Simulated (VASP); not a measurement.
VASP runs on CuAu (space group P4/mmm) share one base input (PBE GGA, plane waves, VASP's PBE PAW potentials (set 64)) and change the settings named in each case.

**KPOINTS**
```
Automatic mesh
0
Gamma
9 9 8
0 0 0
```

**POSCAR**
```
CuAu
3.581610
  0.7959269714   0.0000000000   0.0000000000
  0.0000000000   0.7959269714   0.0000000000
  0.0000000000   0.0000000000   1.0000000000
Cu Au
1 1
Direct
  0.5000000000   0.5000000000   0.5000000000
  0.0000000000   0.0000000000   0.0000000000
```

**INCAR**
```
ISMEAR=0   ! Gaussian
ENCUT=300   ! plane-wave cut-off (eV)
EDIFF=1E-6
LREAL=.FALSE.   ! projection in real space or not
SIGMA=0.1   ! width (eV)
PREC=Accurate
SYSTEM=CuAu
LASPH=.TRUE.
ALGO=Normal
LCHARG=.FALSE.
LWAVE=.FALSE.
LMAXMIX=6   ! l cut-off of mixed one-centre charges
NELM=100   ! most electronic steps
GGA=PE
ISIF=2
```

POTCAR, in this order: Cu Au (PBE.64 set). Program: vasp_std.

```tsv
change	E (eV/atom)	P (GPa)	−TS (eV)
base run	-3.5295	2.89	-0.0029
SIGMA = 0.3, KPOINTS 8×8×6 Γ-centred mesh	-3.5258	3.51	-0.0288
NBANDS = 13	-3.5295	2.89	-0.0029
KPOINTS 6×6×5 Γ-centred mesh	-3.5113	3.28	-0.0046
ISPIN = 2, another spin-polarised start	-3.5295	2.89	-0.0029
ENCUT = 600	-3.5262	4.39	-0.0029
IVDW = 10	-4.4760	-8.76	-0.0029
```
 Energies of different potentials or functionals have different zeros.

The structure comes from a computed database's CuAu entry; how it stands against other phases isn't given here. The cell was not relaxed at this level.
